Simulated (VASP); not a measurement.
VASP runs on Hf (space group P6_3/mmc) share one base input (PBE GGA, plane waves, VASP's PBE PAW potentials (set 64)) and change the settings named in each case.

KPOINTS:
```
K-points
0
Gamma
 8 8 5
```

File POSCAR:
```
Hf
9.995970
  0.1579208421  -0.2735268313   0.0000000000
  0.1579208421   0.2735268313   0.0000000000
  0.0000000000   0.0000000000   0.5000000000
Hf
2
Cartesian
  0.1579208421   0.0911757928   0.1250000000
  0.1579208421  -0.0911757928   0.3750000000
```

INCAR:
```
SYSTEM = Hf
PREC = Accurate
ENCUT = 300
EDIFF = 1E-6
NELM = 100
ALGO = Normal
LREAL = .FALSE.
LASPH = .TRUE.
ISMEAR = 0
SIGMA = 0.1
GGA = PE
LMAXMIX = 6
LWAVE = .FALSE.
LCHARG = .FALSE.
ISIF = 2
```

POTCAR, in this order: Hf_pv (PBE.64 set). Program: vasp_std.

| change | E(σ→0) (eV/atom) | pressure (GPa) | −TS (eV) |
|---|---|---|---|
| base run | -9.9110 | 4.46 | -0.0067 |
| GGA removed, POTCAR Hf_pv (LDA.64 set) | -10.6849 | (withheld) | -0.0088 |
| GGA_COMPAT = .FALSE., LNONCOLLINEAR = .TRUE., LSORBIT = .TRUE., MAGMOM = 0.0 0.0 0.0 0.0 0.0 0.0, program vasp_ncl | -10.5914 | 4.11 | -0.0091 |
| KPOINTS 6×6×3 Γ-centred mesh | -9.8768 | 5.10 | -0.0177 |

**Question.** Fill in the missing entry.

**Answer.** 
- GGA removed, POTCAR Hf_pv (LDA.64 set), pressure (GPa): -4.02
Between the two k-meshes the pressure and −TS change by more than they do with spin-orbit coupling, so the small shifts in these columns may come from the mesh. The change of pressure from PBE to LDA is far larger.

Energies of different potentials or functionals have different zeros.  Unless said otherwise, spin-orbit coupling is left out, though it shifts the bands of the heavy elements here. At 300 eV the pressure can carry a Pulay error.

Left out are runs that ran out of time, are held back, or changed the cell or the kind of run, fixed moments of cells without a moment, rows past the twelfth, gaps on odd meshes, pressures of charged cells and columns that move by less than the noise.

The structure is a typed Hf crystal (P6_3/mmc). The cell was not relaxed at this level, its lattice was scaled by up to 2.5 %.
